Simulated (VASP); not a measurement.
# RbBrF4 (I4/mcm) in VASP: single point with r2SCAN

Aim: the single point of RbBrF4 with r2SCAN.

Everything below comes from runs of VASP 6.6.1. Logs are shortened: lines on timing, memory, paths and dates and some standing lists are left out, and cuts for length are marked.

### Step 1. The cell of the first run

It takes space group I4/mcm (No. 140, tetragonal). The conventional cell has a = 6.397 Å, b = 6.397 Å, c = 11.503 Å, α = 90.00°, β = 90.00°, γ = 90.00°. Within 3.8 Å of Rb (site symmetry 422) lie 8 F at 2.87 Å. Within 2.5 Å of F (site symmetry m) lie 1 Br at 1.91 Å. Br (site symmetry mmm) has 4 F at 1.91 Å within 2.5 Å.

### Step 2. Single point, r2SCAN

POSCAR

```
RbBrF4
1.0
    0.0000000000      6.3967008637     -0.0000002859
    6.3967008637      0.0000000000     -0.0000002859
    3.1983501748      3.1983501748     -5.7515918066
Rb F Br
2 8 2
Direct
    0.2500000000      0.2500000000      0.5000000000
    0.7500000000      0.7500000000      0.5000000000
    0.7673923531      0.2673923531      0.7646732083
    0.2673923531      0.4679344386      0.7646732083
    0.4679344386      0.9679344386      0.7646732083
    0.9679344386      0.7673923531      0.7646732083
    0.7326076469      0.5320655614      0.2353267917
    0.2326076469      0.7326076469      0.2353267917
    0.0320655614      0.2326076469      0.2353267917
    0.5320655614      0.0320655614      0.2353267917
    0.5000000000      0.0000000000      0.0000000000
    0.0000000000      0.5000000000      0.0000000000
```

INCAR.step1

```
PREC = Accurate ; ENCUT = 520
ISMEAR = -1 ; SIGMA = 0.1
LREAL = F ; LASPH = T
NELM = 60 ; NBANDS = 56
GGA = PE ; ALGO = Normal
EDIFF = 1E-4 ; LWAVE = T
LCHARG = F
```

INCAR.step2

```
PREC = Accurate ; ENCUT = 520
EDIFF = 1E-6 ; ISMEAR = -1
SIGMA = 0.1 ; LREAL = F
LASPH = T ; NELM = 60
ALGO = Normal ; ISIF = 2
LWAVE = F ; LCHARG = T
METAGGA = R2SCAN ; LMIXTAU = T
LELF = T ; LVHAR = T
NBANDS = 56 ; ISTART = 1
```

KPOINTS

```
regular mesh
0
Gamma
  5 5 5
```

Potentials or basis: VASP PAW PBE potentials, release 64 (Rb_sv, F, Br).

The run is started by

```console
> cat potpaw_PBE.64/Rb_sv/POTCAR potpaw_PBE.64/F/POTCAR potpaw_PBE.64/Br/POTCAR > POTCAR
> cp INCAR.step1 INCAR
> mpirun -np 1 vasp_std > vasp.out
> cp INCAR.step2 INCAR
> mpirun -np 1 vasp_std > vasp.out
```

OUTCAR:

```text
PREC = Accurate
   ENCUT = 520
   EDIFF = 1E-6
   ISMEAR = -1
   LREAL = F
   LASPH = T
   NELM = 60
   ISIF = 2
   METAGGA = R2SCAN
   ISTART = 1

 ion  position               nearest neighbor table
   1  0.250  0.250  0.500-   6 2.87   7 2.87   3 2.87   8 2.87   5 2.87  10 2.87   9 2.87   4 2.87
                             2 4.52   2 4.52   2 4.52   2 4.52   2 5.75   2 5.75
   2  0.750  0.750  0.500-   4 2.87   9 2.87   8 2.87   3 2.87   5 2.87  10 2.87   7 2.87   6 2.87
                             1 4.52   1 4.52   1 4.52   1 4.52   1 5.75   1 5.75
   3  0.767  0.267  0.765-  11 1.91   2 2.87   1 2.87
   4  0.267  0.468  0.765-  12 1.91   2 2.87   1 2.87
   5  0.468  0.968  0.765-  11 1.91   2 2.87   1 2.87
   6  0.968  0.767  0.765-  12 1.91   1 2.87   2 2.87
   7  0.733  0.532  0.235-  12 1.91   1 2.87   2 2.87
   8  0.233  0.733  0.235-  11 1.91   2 2.87   1 2.87
   9  0.032  0.233  0.235-  12 1.91   2 2.87   1 2.87
  10  0.532  0.032  0.235-  11 1.91   2 2.87   1 2.87
  11  0.500  0.000  0.000-   3 1.91   8 1.91   5 1.91  10 1.91
  12  0.000  0.500  0.000-   4 1.91   6 1.91   7 1.91   9 1.91

  LATTYP: Found a body centered tetragonal cell.
 ALAT       =     6.3967008637
 C/A-ratio  =     1.7982993556

  Lattice vectors:

 A1 = (  -3.1983501748,   3.1983506889,   5.7515915207)
 A2 = (   3.1983506889,  -3.1983501748,   5.7515915207)
 A3 = (   3.1983501748,   3.1983501748,  -5.7515918066)

Analysis of symmetry for initial positions (statically):
=====================================================================
 Subroutine PRICEL returns:
 Original cell was already a primitive cell.

 Routine SETGRP: Setting up the symmetry group for a
 body centered tetragonal supercell.

 Subroutine GETGRP returns: Found 16 space group operations
 (whereof  8 operations were pure point group operations)
 out of a pool of 16 trial point group operations.

The static configuration has the point symmetry C_4h.
 The point group associated with its full space group is D_4h.

Analysis of symmetry for dynamics (positions and initial velocities):
=====================================================================
 Subroutine PRICEL returns:
 Original cell was already a primitive cell.

 Routine SETGRP: Setting up the symmetry group for a
 body centered tetragonal supercell.

 Subroutine GETGRP returns: Found 16 space group operations
 (whereof  8 operations were pure point group operations)
 out of a pool of 16 trial point group operations.

[... 123 lines left out ...]
   TEBEG  =    0.0;   TEEND  =   0.0 temperature during run
   PSTRESS=    0.0 pullay stress
   NELECT =      88.0000    total number of electrons
   NUPDOWN=      -1.0000    fix difference up-down
   EMIN   =  10.00;   EMAX   =-10.00  energy-range for DOS
   EFERMI =   0.00;   METHOD = LEGACY
   ISMEAR =    -1;   SIGMA  =   0.10  broadening in eV -4-tet -1-fermi 0-gaus
   EFERMI_NEDOS =   21; number of points for ismear=-14 and -15
   IALGO  =     38    algorithm
   IMIX   =      4    mixing-type and parameters
     AMIX     =   0.40;   BMIX     =  1.00
     AMIX_MAG =   1.60;   BMIX_MAG =  1.00
  volume/ion in A,a.u.               =      19.61       132.35
  Fermi-wavevector in a.u.,A,eV,Ry     =   1.179421  2.228783 18.926179  1.391035
  Thomas-Fermi vector in A             =   2.315733
   LORBIT       =      0    0 simple, 1 ext, 2 COOP (PROOUT), +10 PAW based schemes
   METAGGA = R2SCAN    functional components
   LHFCALC =     F    Hartree Fock is set to
   AEXX    =    0.0000 exact exchange contribution
   IVDW    =     0    specifies the selected vdW correction
   LEPSILON=     F    determine dielectric tensor
   LRPA    =     F    only Hartree local field effects (RPA)
 non-spin polarized calculation
  energy-cutoff  :      520.00
  volume of cell :      235.34
 maximum number of plane-waves:      6377
   NGX = 23   NGY = 23   NGZ = 27

 number of electron      88.0000005 magnetization

 Free energy of the ion-electron system (eV)
  ---------------------------------------------------
  ext. energy  EPLUGINS =         0.00000000
  ---------------------------------------------------
  free energy    TOTEN  =       -99.97780442 eV

  energy without entropy =      -99.97780440  energy(sigma->0) =      -99.97780441

 E-fermi :  -0.2070     XC(G=0):  -8.4457

 val. band max:       -2.2523742169   @ k =   0.0000   0.0000   0.0000
 cond. band min:       1.5942828792   @ k =   0.0000   0.0000   0.4000
 fundamental gap:      3.8466570961
 Fermi energy:        -0.2070181906

 k-point     1 :       0.0000    0.0000    0.0000
  band No.  band energies     occupation
      1     -26.4996      2.00000
      2     -26.3211      2.00000
      3     -25.9641      2.00000
      4     -25.8852      2.00000
      5     -25.2378      2.00000
      6     -25.2138      2.00000
[... 1051 lines left out ...]
     55       9.0155      0.00000
     56       9.0425      0.00000

------------------------ aborting loop because EDIFF is reached ----------------------------------------

  FORCE on cell =-STRESS in cart. coord.  units (eV):
  Direction    XX          YY          ZZ          XY          YZ          ZX
  --------------------------------------------------------------------------------------
  -------------------------------------------------------------------------------------
  Total       -0.1929905     -0.1929905      0.0219811      0.0000000      0.0000000      0.0000000
  in kB       -1.3138516     -1.3138516      0.1496444      0.0000000      0.0000001      0.0000001
  external PRESSURE =      -0.8260196 kB  Pullay stress =       0.0000000 kB

 VOLUME and BASIS-vectors are now :
 -----------------------------------------------------------------------------
  energy-cutoff  :      520.00
  volume of cell :      235.34
      direct lattice vectors                 reciprocal lattice vectors
     0.000000000  6.396700864 -0.000000286     0.000000004  0.156330591  0.086932453
     6.396700864  0.000000000 -0.000000286     0.156330591  0.000000004  0.086932453
     3.198350175  3.198350175 -5.751591807    -0.000000008 -0.000000008 -0.173864920

 POSITION                                       TOTAL-FORCE (eV/Angst)
 -----------------------------------------------------------------------------------
      3.19835      3.19835     -2.87580        -0.000000      0.000000     -0.000000
      6.39670      6.39670     -2.87580        -0.000000      0.000000     -0.000000
      4.15612      7.35447     -4.39809         0.024284      0.024284      0.030661
      5.43893      4.15612     -4.39809        -0.024284      0.024284      0.030661
      8.63728      5.43893     -4.39809        -0.024284     -0.024284      0.030661
      7.35447      8.63728     -4.39809         0.024284     -0.024284      0.030661
      4.15612      5.43893     -1.35350         0.024284     -0.024284     -0.030661
      5.43893      2.24058     -1.35350        -0.024284     -0.024284     -0.030661
      2.24058      0.95777     -1.35350        -0.024284      0.024284     -0.030661
      0.95777      4.15612     -1.35350         0.024284      0.024284     -0.030661
      0.00000      3.19835     -0.00000        -0.000000      0.000000     -0.000000
      3.19835      0.00000     -0.00000        -0.000000      0.000000     -0.000000
 -----------------------------------------------------------------------------------
    total drift:                                0.000000      0.000000      0.000000

  FREE ENERGIE OF THE ION-ELECTRON SYSTEM (eV)
  ---------------------------------------------------
  free  energy   TOTEN  =       -99.9778044153 eV

  energy  without entropy=      -99.9778044000  energy(sigma->0) =      -99.97780441
```

OUTCAR.step1:

```text
PREC = Accurate
   ENCUT = 520
   ISMEAR = -1
   LREAL = F
   LASPH = T
[... 1316 lines left out ...]
      2.24058      0.95777     -1.35350        -0.166719      0.166719     -0.228372
      0.95777      4.15612     -1.35350         0.166719      0.166719     -0.228372
      0.00000      3.19835     -0.00000        -0.000000      0.000000     -0.000000
      3.19835      0.00000     -0.00000        -0.000000      0.000000     -0.000000
 -----------------------------------------------------------------------------------
    total drift:                                0.000000      0.000000      0.000000

  FREE ENERGIE OF THE ION-ELECTRON SYSTEM (eV)
  ---------------------------------------------------
  free  energy   TOTEN  =       -39.7807572818 eV

  energy  without entropy=      -39.7807571551  energy(sigma->0) =      -39.78075722
```

OSZICAR.step1:

```text
N       E                     dE             d eps       ncg     rms          rms(c)
DAV:   1     0.684449386269E+03    0.68445E+03   -0.46383E+04  2016   0.145E+03
DAV:   2     0.490879245323E+01   -0.67954E+03   -0.66442E+03  2552   0.334E+02
DAV:   3    -0.467259140788E+02   -0.51635E+02   -0.51391E+02  2664   0.964E+01
DAV:   4    -0.481519919873E+02   -0.14261E+01   -0.14240E+01  2944   0.133E+01
DAV:   5    -0.481756431977E+02   -0.23651E-01   -0.23650E-01  2672   0.164E+00    0.363E+01
DAV:   6    -0.398958600546E+02    0.82798E+01   -0.26131E+01  2232   0.277E+01    0.259E+01
DAV:   7    -0.398077591047E+02    0.88101E-01   -0.31789E+00  2368   0.782E+00    0.240E+01
DAV:   8    -0.398208611712E+02   -0.13102E-01   -0.56857E-01  2392   0.433E+00    0.222E+00
DAV:   9    -0.397804579898E+02    0.40403E-01   -0.20063E-01  2304   0.228E+00    0.195E+00
DAV:  10    -0.397804711274E+02   -0.13138E-04   -0.69311E-03  2584   0.446E-01    0.102E+00
DAV:  11    -0.397807196977E+02   -0.24857E-03   -0.18362E-03  2288   0.192E-01    0.695E-02
DAV:  12    -0.397807572818E+02   -0.37584E-04   -0.21032E-04  1728   0.755E-02
   1 F= -.39780757E+02 E0= -.39780757E+02  d E =-.126705E-06
```

Run time: 17 min. Hardware: 1 thread of Intel Xeon 8481C, shared host; peak memory 0.49 GiB.

Results:

```yaml
Free_energy: -99.9778 eV
Pressure: -0.1 GPa
Largest_force: 0.046 eV/Å
Band_gap_on_the_k_mesh: 3.85 eV (least direct gap 3.90 eV)
```

Forces in eV/Å, atoms in the order of the input:
```
Rb   0.000  0.000  0.000
Rb   0.000  0.000  0.000
F    0.024  0.024  0.031
F   -0.024  0.024  0.031
F   -0.024 -0.024  0.031
F    0.024 -0.024  0.031
F    0.024 -0.024 -0.031
F   -0.024 -0.024 -0.031
F   -0.024  0.024 -0.031
F    0.024  0.024 -0.031
Br   0.000  0.000  0.000
Br   0.000  0.000  0.000
```

Caveat: the PAW data sets were made with another functional, which shifts forces and pressure a little. A k mesh can miss the band edges.
